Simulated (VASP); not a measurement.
All values below come from r2SCAN+rVV10, VASP's PBE PAW potentials (set 64) (plane waves; VASP).

VASP input:

### INCAR
```
# general
SYSTEM  =Li
PREC    =Accurate
ENCUT   =520
LREAL   =F
LASPH   =T

# electronic loop
EDIFF   =1E-6
NELM    =100
ALGO    =Normal
LMIXTAU =T

# smearing
ISMEAR  =1
SIGMA   =0.1

# functional
METAGGA =R2SCAN
LUSE_VDW=T
BPARAM  =11.95
CPARAM  =0.0093

# ions
IBRION  =2
NSW     =60
ISIF    =3
EDIFFG  =-0.01

# output
LWAVE   =F
LCHARG  =F
```

File POSCAR:
```
Li
1.0
 -1.7450000000   1.7450000000   1.7450000000
  1.7450000000  -1.7450000000   1.7450000000
  1.7450000000   1.7450000000  -1.7450000000
Li
1
Cart
  0.0000000000   0.0000000000   0.0000000000
```

**KPOINTS**
```
Automatic mesh
0
G
 13 13 13
```

POTCAR, in this order: Li_sv (PBE.64 set). Program: vasp_std.

Energy and stress use the plane-wave basis of the starting cell.

Task: Estimate the energy per atom (σ→0), volume per atom, band gap (on the k-mesh).

Result: 
The energy per atom (σ→0) comes out as -2.296 eV/atom and the band gap (on the k-mesh) is none (metal, semimetal or under 0.01 eV). The volume per atom is 20.40 Å³/atom. This is where the computed stress nearly vanishes, not where the energy is lowest: of the four volumes visited, 21.06 Å³ has the lowest energy, and the last step lies above the starting cell. Energy and stress disagree here, so the volume needs a check by a fit of energies at several fixed volumes.

### OSZICAR
```
...
DAV:  11    -0.229587344228E+01   -0.29219E-03   -0.68331E-05   880   0.744E-02    0.219E-03
DAV:  12    -0.229587191731E+01    0.15250E-05   -0.78206E-07   940   0.110E-02    0.225E-03
DAV:  13    -0.229586368207E+01    0.82352E-05   -0.10123E-07   730   0.530E-03    0.210E-03
DAV:  14    -0.229582012405E+01    0.43558E-04   -0.20039E-06   895   0.124E-02    0.166E-04
DAV:  15    -0.229581436862E+01    0.57554E-05   -0.46955E-08   420   0.263E-03    0.182E-04
DAV:  16    -0.229581717360E+01   -0.28050E-05   -0.93271E-09   420   0.125E-03    0.192E-05
DAV:  17    -0.229581697542E+01    0.19818E-06   -0.15084E-09   420   0.340E-04
   4 F= -.22958170E+01 E0= -.22957827E+01  d E =0.386858E-03
```

The compound is Li in the bcc structure. This run relaxes it. Symmetry was kept, so distortions that lower it aren't found.
